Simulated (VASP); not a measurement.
Data:

```yaml
crystal:
  lattice:
    - [0.00000, 3.24450, 3.24450]
    - [3.24450, 0.00000, 3.24450]
    - [3.24450, 3.24450, 0.00000]
  atoms:
    - { symbol: Sn, position: [0.00000, 0.00000, 0.00000] }
    - { symbol: Sn, position: [0.25000, 0.25000, 0.25000] }
```

These are PBE GGA, VASP's PBE PAW potentials (set 64) (plane waves; VASP) values and carry that method's errors. Run with 400 eV cut-off, 6×6×6 Γ-centred mesh, Gaussian smearing of 0.050 eV, potentials Sn_d.

Q: Give the stress tensor in GPa (positive for a compressed cell).

A: 
```
3.28  0.00  0.00
0.00  3.28  0.00
0.00  0.00  3.28
```
The pressure is its mean diagonal, 3.28 GPa.

The compound is Sn in the diamond structure, grey tin, stable below 13 °C. The cell was not relaxed at this level.
